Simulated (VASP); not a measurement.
# GdNi: structure and properties in VASP, part 8 of 14

Wanted: the relaxed cell of GdNi and its properties. The start is a cell from a database of measured crystal structures.

VASP 6.6.1, plane waves and PAW; the level of theory is named at each step.

Still holding for the runs below: The magnetic order is the lowest of the few collinear ones that converged above; longer or canted patterns were not tried. The k-mesh is coarse for a metal. A U on the itinerant d states of such a compound is hard to justify; it moves the bands at the Fermi level and favours large moments.

So far, largest spin moment in the PAW sphere (μB): step 2 (magnetic order: ferromagnetic) 7.01; step 3 (magnetic order: antiferromagnetic within the cell) 6.95; step 4 (magnetic order: antiferromagnetic, q = (0, 0, 1/2)) 6.96; step 6 (magnetic order: antiferromagnetic, q = (1/2, 1/2, 0)) 6.97; step 8 (full relaxation (PBEsol + U)) 7.01. The relaxed cell has a, b, c = 3.717, 10.234, 4.100 Å (conventional setting).

### 9. Second relaxation

Level of this step: PBEsol, DFT+U (Gd f 7 eV, Ni d 3 eV), spin-polarised from a ferromagnetic start; plane waves and PAW (Gd, Ni) (VASP).

A relaxation keeps the plane waves of the cell it began with, so it is repeated from the new cell, on a basis made for it.

The input, INCAR:

```
SYSTEM = GdNi
PREC = Accurate
ENCUT = 450
EDIFF = 1E-06
NELM = 150
ISMEAR = 1
SIGMA = 0.2
LREAL = .FALSE.
ALGO = Normal
GGA = PS
NBANDS = 44
ISPIN = 2
MAGMOM = 7.01 7.01 -0.07 -0.07
LDAU = .TRUE.
LDAUTYPE = 2
LDAUL = 3 2
LDAUU = 7 3
LDAUJ = 0 0
LDAUPRINT = 1
LASPH = .TRUE.
LMAXMIX = 6
AMIX = 0.2
BMIX = 1E-04
AMIX_MAG = 0.8
BMIX_MAG = 1E-04
LORBIT = 11
LWAVE = .FALSE.
LCHARG = .FALSE.
KPAR = 8
IBRION = 2
NSW = 60
ISIF = 3
EDIFFG = -0.01
```

The input, POSCAR:

```
GdNi
1.0
    1.8587025173     -5.1167654887      0.0000000000
    1.8587025173      5.1167654887      0.0000000000
    0.0000000000      0.0000000000      4.1001703678
Gd Ni
2 2
Direct
    0.8615151440      0.1384848560      0.2500000000
    0.1384848560      0.8615151440      0.7500000000
    0.5719578320      0.4280421680      0.2500000000
    0.4280421680      0.5719578320      0.7500000000
```

The input, KPOINTS:

```
Automatic mesh
0
Gamma
6 6 5
0 0 0
```

Potentials, in the order of the species: Gd and Ni (PBE family, release 64).

Launch:

```
> mpirun -np 8 vasp_std
```

What it wrote:

```text
[... set-up lines as in an earlier step ...]
 entering main loop
       N       E                     dE             d eps       ncg     rms          rms(c)
DAV:   1     0.401051955354E+03    0.40105E+03   -0.17484E+04 10284   0.558E+03
DAV:   2     0.761652153913E+02   -0.32489E+03   -0.27307E+03  8808   0.465E+02
DAV:   3    -0.657224163035E+01   -0.82737E+02   -0.78988E+02  9460   0.200E+02
DAV:   4    -0.191520134866E+02   -0.12580E+02   -0.12381E+02 12876   0.794E+01
DAV:   5    -0.217307347857E+02   -0.25787E+01   -0.25694E+01 13596   0.305E+01    0.664E+01
DAV:   6    -0.325235623007E+02   -0.10793E+02   -0.13623E+01 11432   0.162E+02    0.567E+01
DAV:   7    -0.331014756940E+02   -0.57791E+00   -0.44466E+00 12968   0.298E+01    0.514E+01
DAV:   8    -0.334045988520E+02   -0.30312E+00   -0.24625E+00 12324   0.144E+01    0.353E+01
DAV:   9    -0.337832406666E+02   -0.37864E+00   -0.40566E+00 12432   0.197E+01    0.322E+01
DAV:  10    -0.334147916507E+02    0.36845E+00   -0.47127E+00 12104   0.207E+01    0.593E+00
DAV:  11    -0.332388888816E+02    0.17590E+00   -0.62771E-01 12008   0.793E+00    0.296E+00
DAV:  12    -0.332525615962E+02   -0.13673E-01   -0.12382E-01 13096   0.175E+00    0.433E+00
DAV:  13    -0.332544960716E+02   -0.19345E-02   -0.84563E-03 12368   0.529E-01    0.508E+00
DAV:  14    -0.332541405340E+02    0.35554E-03   -0.98202E-04 13440   0.212E-01    0.470E+00
DAV:  15    -0.332517561563E+02    0.23844E-02   -0.51152E-03 12408   0.774E-01    0.215E+00
DAV:  16    -0.332505313433E+02    0.12248E-02   -0.35589E-03 12832   0.546E-01    0.890E-01
DAV:  17    -0.332506869865E+02   -0.15564E-03   -0.11163E-03 12640   0.161E-01    0.531E-01
DAV:  18    -0.332507050858E+02   -0.18099E-04   -0.36773E-04 11512   0.156E-01    0.317E-01
DAV:  19    -0.332507213521E+02   -0.16266E-04   -0.26004E-04 12768   0.113E-01    0.177E-01
DAV:  20    -0.332507232814E+02   -0.19293E-05   -0.44828E-05 13192   0.739E-02    0.732E-02
DAV:  21    -0.332507236947E+02   -0.41329E-06   -0.53887E-06  8344   0.161E-02
   1 F= -.33250724E+02 E0= -.33251599E+02  d E =-.332507E+02  mag=    14.8664
 curvature:   0.00 expect dE= 0.000E+00 dE for cont linesearch  0.000E+00
 trial: gam= 0.00000 g(F)=  0.132E-04 g(S)=  0.280E-03 ort = 0.000E+00 (trialstep = 0.100E+01)
 search vector abs. value=  0.293E-03
 bond charge predicted
       N       E                     dE             d eps       ncg     rms          rms(c)
DAV:   1    -0.332625273404E+02   -0.11804E-01   -0.12351E-01 10480   0.448E+00    0.479E+00
DAV:   2    -0.332593001734E+02    0.32272E-02   -0.78656E-02 10176   0.274E+00    0.238E+00
DAV:   3    -0.332561815839E+02    0.31186E-02   -0.64435E-02 11852   0.318E+00    0.143E+00
DAV:   4    -0.332514240203E+02    0.47576E-02   -0.22720E-02 11460   0.145E+00    0.970E-01
DAV:   5    -0.332510649534E+02    0.35907E-03   -0.20893E-03 13080   0.592E-01    0.580E-01
DAV:   6    -0.332510286983E+02    0.36255E-04   -0.33773E-04 13028   0.104E-01    0.535E-01
DAV:   7    -0.332509377309E+02    0.90967E-04   -0.89318E-05 13500   0.821E-02    0.198E-01
DAV:   8    -0.332508629530E+02    0.74778E-04   -0.13983E-04 13004   0.135E-01    0.244E-01
DAV:   9    -0.332508451812E+02    0.17772E-04   -0.14537E-04 13620   0.825E-02    0.704E-02
DAV:  10    -0.332508459359E+02   -0.75470E-06   -0.27419E-05 12852   0.475E-02    0.433E-02
DAV:  11    -0.332508461578E+02   -0.22188E-06   -0.41449E-06  8744   0.170E-02
   2 F= -.33250846E+02 E0= -.33251711E+02  d E =-.122463E-03  mag=    14.8670
[...]
3 F= -.33250860E+02 E0= -.33251728E+02  d E =-.136620E-03  mag=    14.8671
 curvature:  -0.27 expect dE=-0.119E-04 dE for cont linesearch -0.995E-05
 ZBRENT: interpolating
 opt :   0.5712  next Energy=   -33.250871 (dE=-0.147E-03)
 bond charge predicted
       N       E                     dE             d eps       ncg     rms          rms(c)
DAV:   1    -0.332513171900E+02   -0.45641E-03   -0.48391E-03 10396   0.901E-01    0.990E-01
DAV:   2    -0.332511811474E+02    0.13604E-03   -0.30502E-03 10112   0.540E-01    0.487E-01
DAV:   3    -0.332510817668E+02    0.99381E-04   -0.26457E-03 11880   0.641E-01    0.291E-01
DAV:   4    -0.332508747808E+02    0.20699E-03   -0.95884E-04 11456   0.299E-01    0.196E-01
DAV:   5    -0.332508607349E+02    0.14046E-04   -0.83700E-05 13092   0.119E-01    0.136E-01
DAV:   6    -0.332508601218E+02    0.61305E-06   -0.11857E-05 10052   0.203E-02    0.105E-01
DAV:   7    -0.332508547633E+02    0.53585E-05   -0.52417E-06  7312   0.294E-02    0.419E-02
DAV:   8    -0.332508525980E+02    0.21653E-05   -0.92775E-06 10560   0.245E-02    0.727E-02
DAV:   9    -0.332508518671E+02    0.73088E-06   -0.52497E-06  9020   0.162E-02
   4 F= -.33250852E+02 E0= -.33251722E+02  d E =-.128172E-03  mag=    14.8671
 curvature:  -0.29 expect dE=-0.287E-05 dE for cont linesearch -0.129E-05
 trial: gam= 0.00000 g(F)=  0.104E-06 g(S)=  0.994E-05 ort =-0.364E-04 (trialstep = 0.914E+00)
 search vector abs. value=  0.100E-04
 reached required accuracy - stopping structural energy minimisation
```

Run time: 2.3 min. Hardware: 8 MPI ranks of Intel Xeon 6975P-C (Granite Rapids), shared host; peak memory 3.2 GiB; 15 min of CPU time.

From OUTCAR (step 9):

```text
   ENCUT  =  450.0 eV  33.07 Ry    5.75 a.u.   9.42  9.42  7.09*2*pi/ulx,y,z

   NELECT =      56.0000    total number of electrons

atom =   1  type =  1  l = 3

 onsite density matrix

spin component  1

  0.9905  0.0000  0.0002  0.0000 -0.0000 -0.0000  0.0000
  0.0000  0.9906 -0.0000 -0.0000 -0.0000 -0.0000  0.0000
  0.0002 -0.0000  0.9903  0.0000 -0.0000 -0.0000 -0.0000
  0.0000 -0.0000  0.0000  0.9908  0.0000 -0.0003  0.0000
 -0.0000 -0.0000 -0.0000  0.0000  0.9903  0.0000 -0.0001
 -0.0000 -0.0000 -0.0000 -0.0003  0.0000  0.9906 -0.0000
  0.0000  0.0000 -0.0000  0.0000 -0.0001 -0.0000  0.9904

spin component  2

  0.0025  0.0000  0.0006  0.0000 -0.0000  0.0000  0.0000
  0.0000  0.0030 -0.0000 -0.0000 -0.0000  0.0000 -0.0000
  0.0006 -0.0000  0.0023  0.0000  0.0000  0.0000  0.0000
  0.0000 -0.0000  0.0000  0.0024 -0.0000 -0.0005  0.0000
 -0.0000 -0.0000  0.0000 -0.0000  0.0032 -0.0000  0.0006
  0.0000  0.0000  0.0000 -0.0005 -0.0000  0.0033 -0.0000
  0.0000 -0.0000  0.0000  0.0000  0.0006 -0.0000  0.0029

 occupancies and eigenvectors

  o =  0.0018  v =  0.0000  0.0000  0.0000  0.0000  0.0000  0.0000  0.0000  0.6360 -0.0000 -0.7717  0.0000  0.0000  0.0000 -0.0000      0.0000  0.0000  0.0000  0.0000  0.0000  0.0000  0.0000  0.0000  0.0000  0.0000  0.0000  0.0000  0.0000  0.0000
  o =  0.0022  v =  0.0000  0.0000  0.0000  0.0000  0.0000  0.0000  0.0000 -0.0000 -0.0000  0.0000  0.9252  0.0000  0.3796 -0.0000      0.0000  0.0000  0.0000  0.0000  0.0000  0.0000  0.0000  0.0000  0.0000  0.0000  0.0000  0.0000  0.0000  0.0000
  o =  0.0024  v =  0.0000  0.0000  0.0000  0.0000  0.0000  0.0000  0.0000  0.0000 -0.0000 -0.0000  0.0000 -0.6122  0.0000  0.7907      0.0000  0.0000  0.0000  0.0000  0.0000  0.0000  0.0000  0.0000  0.0000  0.0000  0.0000  0.0000  0.0000  0.0000
  o =  0.0030  v =  0.0000  0.0000  0.0000  0.0000  0.0000  0.0000  0.0000 -0.0000  1.0000  0.0000 -0.0000 -0.0000  0.0000  0.0000      0.0000  0.0000  0.0000  0.0000  0.0000  0.0000  0.0000  0.0000  0.0000  0.0000  0.0000  0.0000  0.0000  0.0000
  o =  0.0030  v =  0.0000  0.0000  0.0000  0.0000  0.0000  0.0000  0.0000  0.7717  0.0000  0.6360  0.0000 -0.0000  0.0000  0.0000      0.0000  0.0000  0.0000  0.0000  0.0000  0.0000  0.0000  0.0000  0.0000  0.0000  0.0000  0.0000  0.0000  0.0000
  o =  0.0035  v =  0.0000  0.0000  0.0000  0.0000  0.0000  0.0000  0.0000 -0.0000  0.0000  0.0000  0.3796  0.0000 -0.9252  0.0000      0.0000  0.0000  0.0000  0.0000  0.0000  0.0000  0.0000  0.0000  0.0000  0.0000  0.0000  0.0000  0.0000  0.0000
  o =  0.0036  v =  0.0000  0.0000  0.0000  0.0000  0.0000  0.0000  0.0000 -0.0000  0.0000 -0.0000  0.0000 -0.7907 -0.0000 -0.6122      0.0000  0.0000  0.0000  0.0000  0.0000  0.0000  0.0000  0.0000  0.0000  0.0000  0.0000  0.0000  0.0000  0.0000
  o =  0.9902  v = -0.6195  0.0000  0.7850  0.0000 -0.0000 -0.0000  0.0000  0.0000  0.0000  0.0000  0.0000  0.0000  0.0000  0.0000      0.0000  0.0000  0.0000  0.0000  0.0000  0.0000  0.0000  0.0000  0.0000  0.0000  0.0000  0.0000  0.0000  0.0000
  o =  0.9902  v =  0.0000  0.0000 -0.0000 -0.0000  0.9134 -0.0000  0.4070  0.0000  0.0000  0.0000  0.0000  0.0000  0.0000  0.0000      0.0000  0.0000  0.0000  0.0000  0.0000  0.0000  0.0000  0.0000  0.0000  0.0000  0.0000  0.0000  0.0000  0.0000
  o =  0.9904  v =  0.0000 -0.0000 -0.0000 -0.5827  0.0000 -0.8127 -0.0000  0.0000  0.0000  0.0000  0.0000  0.0000  0.0000  0.0000      0.0000  0.0000  0.0000  0.0000  0.0000  0.0000  0.0000  0.0000  0.0000  0.0000  0.0000  0.0000  0.0000  0.0000
  o =  0.9904  v =  0.0000 -0.0000 -0.0000 -0.0000 -0.4070 -0.0000  0.9134  0.0000  0.0000  0.0000  0.0000  0.0000  0.0000  0.0000      0.0000  0.0000  0.0000  0.0000  0.0000  0.0000  0.0000  0.0000  0.0000  0.0000  0.0000  0.0000  0.0000  0.0000
[...]
atom =   4  type =  2  l = 2

 onsite density matrix

spin component  1

  0.8662  0.0000  0.0000 -0.0000 -0.0000
  0.0000  0.8058 -0.0000 -0.0000  0.0000
  0.0000 -0.0000  0.8518  0.0000  0.0194
 -0.0000 -0.0000  0.0000  0.8750 -0.0000
 -0.0000  0.0000  0.0194 -0.0000  0.8422

spin component  2

 occupancies and eigenvectors

  o =  0.8058  v =  0.0000  1.0000 -0.0000 -0.0000  0.0000  0.0000  0.0000  0.0000  0.0000  0.0000      0.0000  0.0000  0.0000  0.0000  0.0000  0.0000  0.0000  0.0000  0.0000  0.0000
  o =  0.8270  v =  0.0000 -0.0000 -0.6161 -0.0000  0.7877  0.0000  0.0000  0.0000  0.0000  0.0000      0.0000  0.0000  0.0000  0.0000  0.0000  0.0000  0.0000  0.0000  0.0000  0.0000
  o =  0.8412  v =  0.0000  0.0000  0.0000  0.0000  0.0000  0.0000  0.0000  0.7023  0.0000 -0.7119      0.0000  0.0000  0.0000  0.0000  0.0000  0.0000  0.0000  0.0000  0.0000  0.0000
  o =  0.8438  v =  0.0000  0.0000  0.0000  0.0000  0.0000  0.0000  1.0000 -0.0000 -0.0000  0.0000      0.0000  0.0000  0.0000  0.0000  0.0000  0.0000  0.0000  0.0000  0.0000  0.0000
  o =  0.8662  v =  1.0000  0.0000  0.0000  0.0000  0.0000  0.0000  0.0000  0.0000  0.0000  0.0000      0.0000  0.0000  0.0000  0.0000  0.0000  0.0000  0.0000  0.0000  0.0000  0.0000
  o =  0.8669  v =  0.0000 -0.0000 -0.7877  0.0000 -0.6161  0.0000  0.0000  0.0000  0.0000  0.0000      0.0000  0.0000  0.0000  0.0000  0.0000  0.0000  0.0000  0.0000  0.0000  0.0000
  o =  0.8750  v =  0.0000  0.0000  0.0000  1.0000  0.0000  0.0000  0.0000  0.0000  0.0000  0.0000      0.0000  0.0000  0.0000  0.0000  0.0000  0.0000  0.0000  0.0000  0.0000  0.0000
  o =  0.8777  v =  0.0000  0.0000  0.0000  0.0000  0.0000  1.0000  0.0000  0.0000  0.0000  0.0000      0.0000  0.0000  0.0000  0.0000  0.0000  0.0000  0.0000  0.0000  0.0000  0.0000
  o =  0.8813  v =  0.0000  0.0000  0.0000  0.0000  0.0000  0.0000  0.0000  0.7119  0.0000  0.7023      0.0000  0.0000  0.0000  0.0000  0.0000  0.0000  0.0000  0.0000  0.0000  0.0000
  o =  0.8932  v =  0.0000  0.0000  0.0000  0.0000  0.0000  0.0000  0.0000 -0.0000  1.0000 -0.0000      0.0000  0.0000  0.0000  0.0000  0.0000  0.0000  0.0000  0.0000  0.0000  0.0000

 E-fermi :   5.1370

 spin component 1
 k-point     1 :       0.0000    0.0000    0.0000
  band No.  band energies     occupation
    ...
     30       3.2620      1.00000
     31       3.4480      1.00000
     32       3.4879      1.00000
     33       3.6285      1.00000
     34       3.9061      1.00000
     35       5.8395     -0.00000
     36       6.0028     -0.00000
     37       6.1105     -0.00000
     38       6.8645     -0.00000
     39       7.1941     -0.00000
    ...

 k-point     2 :       0.1667    0.0000    0.0000
  band No.  band energies     occupation
    ...
     31       3.3601      1.00000
     32       3.4941      1.00000
     33       3.7113      1.00000
     34       3.8347      1.00000
     35       4.9983      0.95742
     36       5.4950     -0.01481
     37       6.2016     -0.00000
     38       6.8931     -0.00000
     39       7.0163     -0.00000
     40       7.6909     -0.00000
    ...

  Total        0.0149407      0.0245002      0.0007294      0.0000000     -0.0000000      0.0000000
  in kB        0.3074845      0.5042233      0.0150118      0.0000000     -0.0000000      0.0000000
  external PRESSURE =       0.2755732 kB  Pullay stress =       0.0000000 kB

 POSITION                                       TOTAL-FORCE (eV/Angst)
 -----------------------------------------------------------------------------------
      1.85768     -3.69796      1.02430         0.000000     -0.001018     -0.000000
      1.85768      3.69796      3.07289         0.000000      0.001018      0.000000
      1.85768     -0.73588      1.02430         0.000000      0.000205      0.000000
      1.85768      0.73588      3.07289         0.000000     -0.000205     -0.000000
 -----------------------------------------------------------------------------------
    total drift:                                0.000000      0.000000      0.000000

  FREE ENERGIE OF THE ION-ELECTRON SYSTEM (eV)
  ---------------------------------------------------
  free  energy   TOTEN  =       -33.2508518671 eV

  energy  without entropy=      -33.2534616804  energy(sigma->0) =      -33.25172180

 magnetization (x)
# of ion       s       p       d       f       tot
--------------------------------------------------
    1        0.007  -0.056   0.155   6.909   7.015
    2        0.007  -0.056   0.155   6.909   7.015
    3       -0.003   0.049  -0.097   0.000  -0.051
    4       -0.003   0.049  -0.097   0.000  -0.051
--------------------------------------------------
tot          0.006  -0.013   0.117  13.818  13.928

[... 4 parts as in an earlier step ...]

[... 18 further parts left out ...]
```

Little changed from the start: no atom moved by 0.005 Å and no cell edge by 0.1 %.

Numbers from this step:

```
free energy (TOTEN)             : -33.25 eV
energy at zero smearing         : -33.25 eV
Fermi energy                    : 5.137 eV
pressure                        : 0.02756 GPa
SCF cycles over all ionic steps : 51
```

It ends with a largest force of 0.001 eV/Å and a pressure of 0.03 GPa.

(Part 8 of 14 ends here.)

[Lines on the potential files, build, host, timing and source positions are cut from VASP's logs without a mark.]

[Logs are printed without paths, hosts, clocks, repeated set-up lines and the standing remarks that a program may print on its own settings, such as how far it seeks lower states.]

[Hosts, paths, dates, database ids (printed as entryN), source tags and the programs' standing remarks are cut or masked in the printed files.]

[A measured line is paired with the nearest computed mode of its activity, which favours agreement.]

[In band tables of VASP the shares of atoms and orbitals are scaled to a sum of 1 inside the atoms' spheres.]
